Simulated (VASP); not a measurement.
Set up this calculation in VASP 6.6.1, as the native input.

- Task: single point
- Functional: HSE06
- Potentials or basis: VASP PAW PBE potentials, release 64 (P, Sb, Al)
- Cutoff: 520 eV
- k mesh: 6 × 6 × 2
- Occupations: gaussian, width 0.01 eV
- Spin: no spin polarisation
- Dipole correction: no
- Exchange at q = 0: truncated
- Grid for exact exchange (PRECFOCK): Normal
- Screening parameter: 0.2079 1/A
- Further INCAR settings: ALGO = Normal; EDIFF = 1e-06; NBANDS = 16

The system is Al2SbP.

```
CELL_PARAMETERS angstrom
4.10405 0.00000 0.00000
-2.05203 3.55421 0.00000
0.00000 0.00000 6.78355
ATOMIC_POSITIONS crystal
P 0.66667 0.33333 0.00153
Sb 0.33333 0.66667 0.49557
Al 0.66667 0.33333 0.65020
Al 0.33333 0.66667 0.10271
```

The cell was built by a generator and needn't be a form met in nature.

The input as run:

POSCAR

```
Al2SbP
1.0
    4.1040506851      0.0000000000      0.0000000000
   -2.0520253426      3.5542121517      0.0000000000
    0.0000000000      0.0000000000      6.7835525351
P Sb Al
1 1 2
Direct
    0.6666666667      0.3333333333      0.0015251256
    0.3333333333      0.6666666667      0.4955651515
    0.6666666667      0.3333333333      0.6502041400
    0.3333333333      0.6666666667      0.1027055829
```

INCAR.step1

```
SYSTEM = Al2SbP
PREC = Accurate ; ENCUT = 520
EDIFF = 1E-5 ; ISMEAR = 0
SIGMA = 0.01 ; LREAL = .False.
LASPH = .True. ; NELM = 100
ALGO = Normal ; ISIF = 2
LWAVE = .True. ; LCHARG = .False.
GGA = PE ; NBANDS = 16
```

INCAR.step2

```
SYSTEM = Al2SbP
PREC = Accurate ; ENCUT = 520
EDIFF = 1E-6 ; ISMEAR = 0
SIGMA = 0.01 ; LREAL = .False.
LASPH = .True. ; NELM = 100
ALGO = Normal ; ISIF = 2
LWAVE = .False. ; LCHARG = .False.
GGA = PE ; LHFCALC = .True.
HFSCREEN = 0.2079 ; PRECFOCK = Normal
ISTART = 1 ; NBANDS = 16
```

KPOINTS

```
Automatic mesh
0
Gamma
  6 6 2
  0 0 0
```

Potentials or basis: VASP PAW PBE potentials, release 64 (P, Sb, Al).

The run is started by

```sh
$ cat potpaw_PBE.64/P/POTCAR potpaw_PBE.64/Sb/POTCAR potpaw_PBE.64/Al/POTCAR > POTCAR
$ cp INCAR.step1 INCAR
$ mpirun -np 1 vasp_std > vasp.out
$ cp INCAR.step2 INCAR
$ mpirun -np 1 vasp_std > vasp.out
```

Results of the run:

- Pressure: -0.6 GPa
- Largest force: 0.075 eV/Å
- Band gap on the k mesh: 0.96 eV, direct

Caveat: the k mesh is coarse (spacing up to 0.46 Å⁻¹), so the values aren't converged, least of all with exact exchange; the PAW data sets were made with another functional, which shifts forces and pressure a little; spin-orbit coupling is left out, which moves the levels of the heavy elements.

It took 21 min on 1 thread of AMD EPYC 7R13 Processor (Zen 3), with other jobs on the host, peak memory 0.32 GiB.
